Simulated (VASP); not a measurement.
# Nb2CCl2 in VASP: further runs

The runs below take Nb2CCl2 through single point, with PBE+D3(BJ).

Everything below comes from runs of VASP 6.6.1. Logs are shortened: lines on timing, memory, paths and dates and some standing lists are left out, and cuts for length are marked.

### Step 1. Starting point

The cell holds a slab with vacuum, 5 atoms: a = 3.358 Å, b = 3.358 Å, c = 35.889 Å, α = 90.00°, β = 90.00°, γ = 120.00°.

The cell was built by a generator and needn't be a form met in nature.

### Step 2. Single point, PBE+D3(BJ)

Contents of INCAR:

```
SYSTEM = Nb2CCl2
  PREC = Accurate
  ENCUT = 520
  EDIFF = 1E-7
  ISMEAR = 0
  SIGMA = 0.1
  LREAL = .False.
  LASPH = .True.
  NELM = 100
  ALGO = Fast
  ISIF = 2
  LWAVE = .False.
  LCHARG = .True.
  LDIPOL = .True.
  IDIPOL = 3
  DIPOL = 0.5 0.5 0.474
  GGA = PE
  IVDW = 12
  LELF = .True.
  LVHAR = .True.
  LVACPOTAV = .True.
  NBANDS = 30
```

Contents of KPOINTS:

```
regular mesh
0
Gamma
  12 12 1
  0 0 0
```

Contents of POSCAR:

```
Nb2CCl2
1.0
    3.3580000000      0.0000000000      0.0000000000
   -1.6790000000      2.9081133059      0.0000000000
    0.0000000000      0.0000000000     35.8890763664
Nb C Cl
2 1 2
Direct
    0.3333333333      0.6666666667      0.5038438260
    0.6666666667      0.3333333333      0.4435196462
    0.0000000000      0.0000000000      0.4736817361
    0.6666666667      0.3333333333      0.5539429267
    0.3333333333      0.6666666667      0.3934205455
```

Potentials or basis: VASP PAW PBE potentials, release 64 (Nb_sv, C, Cl).

On the command line:

```sh
> cat potpaw_PBE.64/Nb_sv/POTCAR potpaw_PBE.64/C/POTCAR potpaw_PBE.64/Cl/POTCAR > POTCAR
> mpirun -np 1 vasp_std > vasp.out
```

OUTCAR:

```text
SYSTEM = Nb2CCl2
   PREC = Accurate
   ENCUT = 520
   EDIFF = 1E-7
   ISMEAR = 0
   LREAL = .False.
   LASPH = .True.
   NELM = 100
   ISIF = 2
   GGA = PE
   IVDW = 12
 IVDW          = 12

 ion  position               nearest neighbor table
   1  0.333  0.667  0.504-   3 2.22   3 2.22   3 2.22   4 2.64   4 2.64   4 2.64   2 2.91   2 2.91
                             2 2.91
   2  0.667  0.333  0.444-   3 2.22   3 2.22   3 2.22   5 2.64   5 2.64   5 2.64   1 2.91   1 2.91
                             1 2.91
   3  0.000  0.000  0.474-   2 2.22   1 2.22   2 2.22   1 2.22   2 2.22   1 2.22
   4  0.667  0.333  0.554-   1 2.64   1 2.64   1 2.64
   5  0.333  0.667  0.393-   2 2.64   2 2.64   2 2.64

  LATTYP: Found a hexagonal cell.
 ALAT       =     3.3580000000
 C/A-ratio  =    10.6876344152

  Lattice vectors:

 A1 = (   3.3580000000,   0.0000000000,   0.0000000000)
 A2 = (  -1.6790000000,   2.9081133059,   0.0000000000)
 A3 = (   0.0000000000,   0.0000000000,  35.8890763664)

Analysis of symmetry for initial positions (statically):
=====================================================================
 Subroutine PRICEL returns:
 Original cell was already a primitive cell.

 Routine SETGRP: Setting up the symmetry group for a
 hexagonal supercell.

 Subroutine GETGRP returns: Found 12 space group operations
 (whereof  6 operations were pure point group operations)
 out of a pool of 24 trial point group operations.

The static configuration has the point symmetry C_3v.
 The point group associated with its full space group is D_3d.

Analysis of symmetry for dynamics (positions and initial velocities):
=====================================================================
 Subroutine PRICEL returns:
 Original cell was already a primitive cell.

 Routine SETGRP: Setting up the symmetry group for a
 hexagonal supercell.

 Subroutine GETGRP returns: Found 12 space group operations
 (whereof  6 operations were pure point group operations)
 out of a pool of 24 trial point group operations.

The dynamic configuration has the point symmetry C_3v.
 The point group associated with its full space group is D_3d.

 Subroutine INISYM returns: Found 12 space group operations
 (whereof  6 operations are pure point group operations),
 and found     1 'primitive' translations

----------------------------------------------------------------------------------------

                                     Primitive cell

  volume of cell :     350.4728

  direct lattice vectors                    reciprocal lattice vectors
     3.358000000  0.000000000  0.000000000     0.297796307  0.171932778  0.000000000
    -1.679000000  2.908113306  0.000000000     0.000000000  0.343865556  0.000000000
     0.000000000  0.000000000 35.889076366     0.000000000  0.000000000  0.027863632

  length of vectors
     3.358000000  3.358000000 35.889076366     0.343865556  0.343865556  0.027863632

  position of ions in fractional coordinates (direct lattice)
     0.333333333  0.666666667  0.503843826
     0.666666667  0.333333333  0.443519646
     0.000000000  0.000000000  0.473681736
     0.666666667  0.333333333  0.553942927
     0.333333333  0.666666667  0.393420545

  ion indices of the primitive-cell ions
   primitive index   ion index
                 1           1
                 2           2
                 3           3
                 4           4
                 5           5

----------------------------------------------------------------------------------------

 KPOINTS: regular mesh

Automatic generation of k-mesh.
 Grid dimensions read from file:
 generate k-points for:   12   12    1

 Generating k-lattice:

  Cartesian coordinates                     Fractional coordinates (reciprocal lattice)
     0.024816359  0.014327732  0.000000000     0.083333333  0.000000000  0.000000000
     0.000000000  0.028655463  0.000000000     0.000000000  0.083333333  0.000000000
     0.000000000  0.000000000  0.027863632     0.000000000  0.000000000  1.000000000

  Length of vectors
     0.028655463  0.028655463  0.027863632

  Shift w.r.t. Gamma in fractional coordinates (k-lattice)
     0.000000000  0.000000000  0.000000000

 Subroutine IBZKPT returns following result:
 ===========================================

 Found     19 irreducible k-points:

 Following reciprocal coordinates:
            Coordinates               Weight
  0.000000  0.000000  0.000000      1.000000
  0.083333  0.000000  0.000000      6.000000
  0.166667  0.000000  0.000000      6.000000
  0.250000  0.000000  0.000000      6.000000
  0.333333  0.000000  0.000000      6.000000
  0.416667  0.000000  0.000000      6.000000
[... 11 lines left out ...]
  0.333333  0.250000  0.000000     12.000000
  0.333333  0.333333  0.000000      2.000000
   k-points           NKPTS =     19   k-points in BZ     NKDIM =     19   number of bands    NBANDS=     30
   number of dos      NEDOS =    301   number of ions     NIONS =      5
   total plane-waves  NPLWV = 211680
   dimension x,y,z NGX =    28 NGY =   28 NGZ =  270
   dimension x,y,z NGXF=    56 NGYF=   56 NGZF=  540
   ions per type =               2   1   2
   NGX,Y,Z   is equivalent  to a cutoff of  13.86, 13.86, 12.51 a.u.
   NGXF,Y,Z  is equivalent  to a cutoff of  27.72, 27.72, 25.01 a.u.
 SYSTEM =  Nb2CCl2
   PREC   = accura    normal or accurate (medium, high low for compatibility)
   ISTART =      0    job   : 0-new  1-cont  2-samecut
   ICHARG =      2    charge: 1-file 2-atom 10-const
   ISPIN  =      1    spin polarized calculation?
   LNONCOLLINEAR =      F non collinear calculations
   LSORBIT =      F    spin-orbit coupling
   LASPH  =      T    aspherical Exc in radial PAW
   ENCUT  =  520.0 eV  38.22 Ry    6.18 a.u.   6.24  6.24 66.73*2*pi/ulx,y,z
   NELM   =    100;   NELMIN=  2; NELMDL= -5     # of ELM steps
   EDIFF  = 0.1E-06   stopping-criterion for ELM
   LREAL  =      F    real-space projection
   EDIFFG = 0.1E-05   stopping-criterion for IOM
   NSW    =      0    number of steps for IOM
   IBRION =     -1    ionic relax: 0-MD 1-quasi-New 2-CG
   NFREE  =      0    steps in history (QN), initial steepest desc. (CG)
   ISIF   =      2    stress and relaxation
   ISYM   =      2    0-nonsym 1-usesym 2-fastsym
   POTIM  = 0.5000    time-step for ionic-motion
   TEBEG  =    0.0;   TEEND  =   0.0 temperature during run
   PSTRESS=    0.0 pullay stress
   NELECT =      44.0000    total number of electrons
   NUPDOWN=      -1.0000    fix difference up-down
   EMIN   =  10.00;   EMAX   =-10.00  energy-range for DOS
   EFERMI =   0.00;   METHOD = LEGACY
   ISMEAR =     0;   SIGMA  =   0.10  broadening in eV -4-tet -1-fermi 0-gaus
   EFERMI_NEDOS =   21; number of points for ismear=-14 and -15
   IALGO  =     68    algorithm
   IMIX   =      4    mixing-type and parameters
     AMIX     =   0.40;   BMIX     =  1.00
     AMIX_MAG =   1.60;   BMIX_MAG =  1.00
  volume/ion in A,a.u.               =      70.09       473.02
  Fermi-wavevector in a.u.,A,eV,Ry     =   0.819737  1.549077  9.142679  0.671968
  Thomas-Fermi vector in A             =   1.930594
   LORBIT       =      0    0 simple, 1 ext, 2 COOP (PROOUT), +10 PAW based schemes
   GGA     = PE    functional components
   LHFCALC =     F    Hartree Fock is set to
   AEXX    =    0.0000 exact exchange contribution
   IVDW    =    12    specifies the selected vdW correction
   LEPSILON=     F    determine dielectric tensor
   LRPA    =     F    only Hartree local field effects (RPA)
 non-spin polarized calculation
 RMM-DIIS sequential band-by-band and
 Gauss-broadening in eV      SIGMA  =   0.10
  energy-cutoff  :      520.00
  volume of cell :      350.47
 maximum number of plane-waves:      9481
 NGX is ok and might be reduce to    28
   NGX = 13   NGY = 13   NGZ =133

 number of electron      44.0000001 magnetization

 dipolmoment           0.000000      0.000000     -0.000002 electrons x Angstroem

 Free energy of the ion-electron system (eV)
  ---------------------------------------------------
  ext. energy  EPLUGINS =         0.00000000
  ---------------------------------------------------
  free energy    TOTEN  =       -38.38980400 eV

  energy without entropy =      -38.38225547  energy(sigma->0) =      -38.38602974

 E-fermi :  -1.1083     XC(G=0):  -2.8956

 val. band max:       -1.2478834242   @ k =   0.2500   0.0000   0.0000
 cond. band min:      -1.1019521965   @ k =   0.3333   0.0000   0.0000
 fundamental gap:      0.1459312277
 Fermi energy:        -1.1082846985

 k-point     1 :       0.0000    0.0000    0.0000
  band No.  band energies     occupation
      1     -57.1431      2.00000
      2     -57.0076      2.00000
      3     -33.5735      2.00000
      4     -33.0646      2.00000
      5     -33.0646      2.00000
      6     -32.9246      2.00000
[... 22 lines left out ...]
     29       2.5465      0.00000
     30       3.5259      0.00000

 k-point     2 :       0.0833    0.0000    0.0000
  band No.  band energies     occupation
      1     -57.1389      2.00000
      2     -57.0074      2.00000
      3     -33.5665      2.00000
      4     -33.1097      2.00000
      5     -33.0762      2.00000
      6     -32.9359      2.00000
[... 22 lines left out ...]
     29       2.3542      0.00000
     30       2.7246      0.00000

 k-point     3 :       0.1667    0.0000    0.0000
  band No.  band energies     occupation
      1     -57.1269      2.00000
      2     -57.0073      2.00000
      3     -33.5492      2.00000
      4     -33.2076      2.00000
      5     -33.1060      2.00000
      6     -32.9823      2.00000
[... 22 lines left out ...]
     29       2.8757      0.00000
     30       3.1797      0.00000

 k-point     4 :       0.2500    0.0000    0.0000
  band No.  band energies     occupation
      1     -57.1095      2.00000
      2     -57.0083      2.00000
      3     -33.5328      2.00000
      4     -33.3208      2.00000
      5     -33.1435      2.00000
      6     -33.0327      2.00000
[... 22 lines left out ...]
     29       3.1986      0.00000
     30       3.7553      0.00000

 k-point     5 :       0.3333    0.0000    0.0000
  band No.  band energies     occupation
      1     -57.0898      2.00000
      2     -57.0115      2.00000
      3     -33.5318      2.00000
      4     -33.4212      2.00000
      5     -33.1785      2.00000
      6     -33.0602      2.00000
[... 22 lines left out ...]
     29       3.0094      0.00000
     30       4.5297      0.00000
[... 361 lines left out ...]
     29       2.7305      0.00000
     30       3.1487      0.00000

 k-point    17 :       0.2500    0.2500    0.0000
  band No.  band energies     occupation
      1     -57.0650      2.00000
      2     -57.0198      2.00000
      3     -33.5144      2.00000
      4     -33.4323      2.00000
      5     -33.3328      2.00000
      6     -33.0277      2.00000
[... 22 lines left out ...]
     29       2.9061      0.00000
     30       3.0841      0.00000

 k-point    18 :       0.3333    0.2500    0.0000
  band No.  band energies     occupation
      1     -57.0511      2.00000
      2     -57.0277      2.00000
      3     -33.4968      2.00000
      4     -33.4553      2.00000
      5     -33.3690      2.00000
      6     -33.0574      2.00000
[... 22 lines left out ...]
     29       2.9008      0.00000
     30       3.2018      0.00000

 k-point    19 :       0.3333    0.3333    0.0000
  band No.  band energies     occupation
      1     -57.0383      2.00000
      2     -57.0383      2.00000
      3     -33.4512      2.00000
      4     -33.4512      2.00000
      5     -33.4314      2.00000
      6     -33.0718      2.00000
[... 22 lines left out ...]
     29       2.7219      0.00000
     30       3.4341      0.00000

------------------------ aborting loop because EDIFF is reached ----------------------------------------

 Edisp (eV)   -1.60972

 E8    (eV) :    -0.7157

  FORCE on cell =-STRESS in cart. coord.  units (eV):
  Direction    XX          YY          ZZ          XY          YZ          ZX
  --------------------------------------------------------------------------------------
  -------------------------------------------------------------------------------------
  Total      -3.55659    -3.55659    -2.38301     0.00000     0.00000     0.00000
  in kB     -16.25886   -16.25886   -10.89385     0.00000     0.00000     0.00000
  external pressure =      -14.47 kB  Pullay stress =        0.00 kB

 VOLUME and BASIS-vectors are now :
 -----------------------------------------------------------------------------
  energy-cutoff  :      520.00
  volume of cell :      350.47
      direct lattice vectors                 reciprocal lattice vectors
     3.358000000  0.000000000  0.000000000     0.297796307  0.171932778  0.000000000
    -1.679000000  2.908113306  0.000000000     0.000000000  0.343865556  0.000000000
     0.000000000  0.000000000 35.889076366     0.000000000  0.000000000  0.027863632

 POSITION                                       TOTAL-FORCE (eV/Angst)
 -----------------------------------------------------------------------------------
     -0.00000      1.93874     18.08249         0.000000     -0.000000     -0.454777
      1.67900      0.96937     15.91751        -0.000000      0.000000      0.454777
      0.00000      0.00000     17.00000        -0.000000      0.000000     -0.000000
      1.67900      0.96937     19.88050         0.000000      0.000000     -0.233829
     -0.00000      1.93874     14.11950        -0.000000     -0.000000      0.233829
 -----------------------------------------------------------------------------------
    total drift:                               -0.000000      0.000000     -0.000086

  FREE ENERGIE OF THE ION-ELECTRON SYSTEM (eV)
  ---------------------------------------------------
  free  energy   TOTEN  =       -39.9995264899 eV

  energy  without entropy=      -39.9919779604  energy(sigma->0) =      -39.99575223

 vacuum level on the upper side and lower side of the slab         3.061         3.061
```

It took 17 min on 1 thread of Intel Xeon Platinum 8488C (Sapphire Rapids), shared host; peak memory 0.62 GiB.

Results:

* Free energy: -39.9995 eV
* Largest force: 0.455 eV/Å
* Band gap on the k mesh: none (metal or under the smearing width)
* Dispersion energy per atom: -0.322 eV
* Work function of the upper face: 4.17 eV
* Work function of the lower face: 4.17 eV

Forces in eV/Å, atoms in the order of the input:
```
Nb   0.000  0.000 -0.455
Nb   0.000  0.000  0.455
C    0.000  0.000  0.000
Cl   0.000  0.000 -0.234
Cl   0.000  0.000  0.234
```

Levels at points of the mesh, in eV from the Fermi level:
| k point | band 19 | band 20 | band 21 | band 22 | band 23 | band 24 | band 25 | band 26 |
| --- | --- | --- | --- | --- | --- | --- | --- | --- |
| (0.00, 0.00, 0.00) | -3.24 | -3.24 | -1.67 | -1.67 | -0.31 | 0.92 | 0.93 | 1.43 |
| (0.50, 0.00, 0.00) | -3.88 | -3.70 | -3.33 | 0.85 | 1.16 | 1.65 | 1.65 | 2.10 |

### Step 3. Single point, PBE+D3(BJ)

This run uses another cell than the first one, of 72.88 Å³/atom, 1.040 times its volume.

Contents of INCAR:

```
SYSTEM = Nb2CCl2
ALGO = Fast ; DIPOL = 0.5 0.5 0.474
EDIFF = 1E-7 ; ENCUT = 520
GGA = PE ; IDIPOL = 3
ISIF = 2 ; ISMEAR = 0
IVDW = 12 ; LASPH = .TRUE.
LCHARG = .FALSE. ; LDIPOL = .TRUE.
LREAL = .FALSE. ; LWAVE = .FALSE.
NBANDS = 30 ; NELM = 100
PREC = Accurate ; SIGMA = 0.1
```

Contents of KPOINTS:

```
k-points
0
G
  12 12 1
  0 0 0
```

Contents of POSCAR:

```
Nb2CCl2
1.0
    3.4240000000      0.0000000000      0.0000000000
   -1.7120000000      2.9652709826      0.0000000000
    0.0000000000      0.0000000000     35.8890763664
Nb C Cl
2 1 2
Direct
    0.3333333333      0.6666666667      0.5054144955
    0.6666666667      0.3333333333      0.4419489767
    0.0000000000      0.0000000000      0.4736817361
    0.6666666667      0.3333333333      0.5581224715
    0.3333333333      0.6666666667      0.3892410007
```

Potentials or basis: VASP PAW PBE potentials, release 64 (Nb_sv, C, Cl).

On the command line:

```sh
> cat potpaw_PBE.64/Nb_sv/POTCAR potpaw_PBE.64/C/POTCAR potpaw_PBE.64/Cl/POTCAR > POTCAR
> mpirun -np 1 vasp_std > vasp.out
```

Run time: 17 min. Hardware: 1 thread of Intel Xeon Platinum 8488C (Sapphire Rapids), shared host; peak memory 0.63 GiB.

It converged, with:

* Free energy: -39.4534 eV
* Largest force: 1.302 eV/Å
* Band gap on the k mesh: none (metal or under the smearing width)
* Dispersion energy per atom: -0.300 eV

Forces in eV/Å, atoms in the order of the input:
```
Nb   0.000  0.000 -1.302
Nb   0.000  0.000  1.302
C    0.000  0.000  0.000
Cl   0.000  0.000 -1.079
Cl   0.000  0.000  1.079
```

Levels at points of the mesh, in eV from the Fermi level:
| k point | band 20 | band 21 | band 22 | band 23 | band 24 | band 25 |
| --- | --- | --- | --- | --- | --- | --- |
| (0.00, 0.00, 0.00) | -2.96 | -1.39 | -1.39 | -0.45 | 0.72 | 0.73 |
| (0.50, 0.00, 0.00) | -3.43 | -3.03 | 0.89 | 1.10 | 1.49 | 1.50 |
